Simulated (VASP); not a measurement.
OSZICAR of a VASP run on Co:

### OSZICAR
```
       N       E                     dE             d eps       ncg     rms          rms(c)
DAV:   1     0.478044118233E+03    0.47804E+03   -0.37546E+04   736   0.740E+02
DAV:   2    -0.973934581844E+02   -0.57544E+03   -0.54203E+03   714   0.223E+02
DAV:   3    -0.133434399019E+03   -0.36041E+02   -0.33247E+02   980   0.559E+01
DAV:   4    -0.136035124686E+03   -0.26007E+01   -0.23983E+01  1040   0.120E+01
DAV:   5    -0.136216703854E+03   -0.18158E+00   -0.16925E+00   972   0.248E+00    0.566E+01
DAV:   6    -0.166764038984E+03   -0.30547E+02   -0.64014E+02   910   0.138E+02    0.703E+01
DAV:   7    -0.186531343651E+03   -0.19767E+02   -0.62742E+02  1088   0.149E+02    0.739E+01
DAV:   8    -0.157771161555E+03    0.28760E+02   -0.37932E+02  1136   0.877E+01    0.826E+01
DAV:   9    -0.116369545742E+03    0.41402E+02   -0.17214E+02  1110   0.550E+01    0.566E+01
DAV:  10    -0.106482503278E+03    0.98870E+01   -0.97583E+01  1184   0.474E+01    0.448E+01
DAV:  11    -0.100639903075E+03    0.58426E+01   -0.41801E+01  1168   0.335E+01    0.262E+01
DAV:  12    -0.103341364550E+03   -0.27015E+01   -0.25759E+01  1116   0.301E+01    0.329E+01
DAV:  13    -0.993129102846E+02    0.40285E+01   -0.14142E+01  1116   0.226E+01    0.146E+01
DAV:  14    -0.989356253919E+02    0.37728E+00   -0.34897E+00  1084   0.995E+00    0.986E+00
DAV:  15    -0.999529730239E+02   -0.10173E+01   -0.50277E+00  1122   0.135E+01    0.197E+01
DAV:  16    -0.997906712764E+02    0.16230E+00   -0.37785E+00  1090   0.107E+01    0.188E+01
DAV:  17    -0.993437688265E+02    0.44690E+00   -0.14203E+00  1108   0.695E+00    0.152E+01
DAV:  18    -0.990510627742E+02    0.29271E+00   -0.34087E+00  1084   0.110E+01    0.129E+01
DAV:  19    -0.994214656439E+02   -0.37040E+00   -0.31239E+00  1106   0.106E+01    0.168E+01
DAV:  20    -0.990056309119E+02    0.41583E+00   -0.24451E+00  1090   0.881E+00    0.121E+01
DAV:  21    -0.985151607967E+02    0.49047E+00   -0.14103E+00  1090   0.751E+00    0.385E+00
DAV:  22    -0.985639903279E+02   -0.48830E-01   -0.41349E-01  1076   0.391E+00    0.471E+00
DAV:  23    -0.986342127631E+02   -0.70222E-01   -0.54155E-01  1100   0.424E+00    0.711E+00
DAV:  24    -0.985016683816E+02    0.13254E+00   -0.35842E-01  1098   0.354E+00    0.284E+00
DAV:  25    -0.985017937862E+02   -0.12540E-03   -0.60673E-02  1068   0.148E+00    0.232E+00
DAV:  26    -0.984989448667E+02    0.28489E-02   -0.85246E-02  1082   0.176E+00    0.223E+00
DAV:  27    -0.984899003598E+02    0.90445E-02   -0.31633E-02  1050   0.114E+00    0.130E+00
DAV:  28    -0.984900523221E+02   -0.15196E-03   -0.33070E-02  1050   0.106E+00    0.125E+00
DAV:  29    -0.984875148885E+02    0.25374E-02   -0.18276E-02   994   0.938E-01    0.104E+00
DAV:  30    -0.984849194695E+02    0.25954E-02   -0.13997E-02   748   0.737E-01    0.597E-01
DAV:  31    -0.984852629010E+02   -0.34343E-03   -0.61635E-03   506   0.441E-01
   1 F= -.98485263E+02 E0= -.98437171E+02  d E =-.144275E+00
```

Question: Which electronic solver shows in the log?

Answer: It is blocked Davidson (ALGO = Normal, or the opening steps of other solvers). The INCAR had ALGO = Normal.

Question: How was spin treated?

Answer: Without spin polarisation: there is no mag entry.

Question: Can the final energy be trusted as converged?

Answer: Only as far as self-consistency goes: the electronic loop met its threshold. The energy itself is not converged, since the cutoff of 180 eV is too low for cobalt's 3d states and the 3×3×1 k-mesh is coarse for a metal with so short a cell edge (2.5 Å). The loop stopped with EDIFF = 1E-03, NELM = 100 (LDA (Ceperley-Alder, Perdew-Zunger), plane waves, VASP's LDA PAW potentials (set 64)).  The cell holds a wide vacuum, so values per volume refer to the whole cell.

The cell is a sheet with vacuum, built from a database entry that may be metastable or hypothetical. The run is not spin-polarised, so no magnetic state was tried. VASP warned that the highest band is occupied, so more bands are needed.
